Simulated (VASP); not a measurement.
These are PBE GGA, VASP's PBE PAW potentials (set 64) (plane waves; VASP) values and carry that method's errors.

VASP ran on this input.

**POSCAR**
```
Cs
1
   -3.0100520000     2.9596220000     3.0152290000
    3.0100520000    -2.9596220000     3.0152290000
    3.0100520000     2.9596220000    -3.0152290000
Cs
1
Direct
  0.0000000000   0.0000000000   0.0000000000
```

KPOINTS:
```
Automatic mesh
0
Gamma
8 8 8
0 0 0
```

**INCAR**
```
# general
SYSTEM   =  Cs
PREC     =  Accurate
ENCUT    =  400   # plane-wave cut-off (eV)
LREAL    =  .FALSE.
LASPH    =  .TRUE.
NELECT   =  8.98

# electronic loop
EDIFF    =  1E-6   # SCF stop (eV)
NELM     =  100
ALGO     =  Normal   # blocked Davidson
LMAXMIX  =  4

# smearing
ISMEAR   =  0
SIGMA    =  0.05

# functional
GGA      =  PE   # PBE

# ions
ISIF     =  2   # forces and stress, cell fixed

# output
LWAVE    =  .FALSE.
LCHARG   =  .FALSE.
```

POTCAR, in this order: Cs_sv (PBE.64 set). Program: vasp_std.

What VASP printed:

**OSZICAR**
```
       N       E                     dE             d eps       ncg     rms          rms(c)
DAV:   1     0.485744853696E+02    0.48574E+02   -0.26453E+03  1520   0.649E+02
DAV:   2     0.295916533352E+01   -0.45615E+02   -0.45218E+02  1992   0.117E+02
DAV:   3    -0.809494028086E+00   -0.37687E+01   -0.37668E+01  1568   0.408E+01
DAV:   4    -0.852618688608E+00   -0.43125E-01   -0.43117E-01  2840   0.526E+00
DAV:   5    -0.852648825791E+00   -0.30137E-04   -0.30136E-04  1864   0.833E-02    0.134E-01
DAV:   6    -0.851909286147E+00    0.73954E-03   -0.21012E-03  2616   0.252E-01    0.842E-02
DAV:   7    -0.852562894736E+00   -0.65361E-03   -0.27109E-03  1824   0.311E-01    0.375E-02
DAV:   8    -0.852727380195E+00   -0.16449E-03   -0.23111E-04  2224   0.110E-01    0.752E-03
DAV:   9    -0.852722073040E+00    0.53072E-05   -0.27270E-05  2456   0.300E-02    0.299E-03
DAV:  10    -0.852721716224E+00    0.35682E-06   -0.12693E-06  2192   0.633E-03
   1 F= -.85272172E+00 E0= -.85082120E+00  d E =-.380104E-02
```

OUTCAR:
```
------------------------ aborting loop because EDIFF is reached ----------------------------------------
  FORCE on cell =-STRESS in cart. coord.  units (eV):
  Direction    XX          YY          ZZ          XY          YZ          ZX
  --------------------------------------------------------------------------------------
  Total        0.0635710      0.0659037      0.0635925      0.0000000      0.0000000      0.0000000
  in kB        0.9479366      0.9827197      0.9482571      0.0000000      0.0000000      0.0000000
  external PRESSURE =       0.9596378 kB  Pullay stress =       0.0000000 kB
  volume of cell :      107.45
      direct lattice vectors                 reciprocal lattice vectors
    -3.010052000  2.959622000  3.015229000     0.000000000  0.168940493  0.165824884
     3.010052000 -2.959622000  3.015229000     0.166110087  0.000000000  0.165824884
     3.010052000  2.959622000 -3.015229000     0.166110087  0.168940493  0.000000000
 POSITION                                       TOTAL-FORCE (eV/Angst)
 -----------------------------------------------------------------------------------
      0.00000      0.00000      0.00000        -0.000000      0.000000      0.000000
 -----------------------------------------------------------------------------------
    total drift:                               -0.000000      0.000000      0.000000
  FREE ENERGIE OF THE ION-ELECTRON SYSTEM (eV)
  ---------------------------------------------------
  free  energy   TOTEN  =        -0.8527217162 eV

  energy  without entropy=       -0.8489206761  energy(sigma->0) =       -0.85082120
```
(Selected blocks of OUTCAR.)

The cell is charged, with a uniform compensating background.

The compound is Cs in the bcc structure. The cell was not relaxed at this level, and the lattice is slightly strained, to body-centred orthorhombic. The run is one of a series of settings (ISMEAR = 0, NELECT = 8.98, SIGMA = 0.05 against the base run), some of them coarse on purpose.
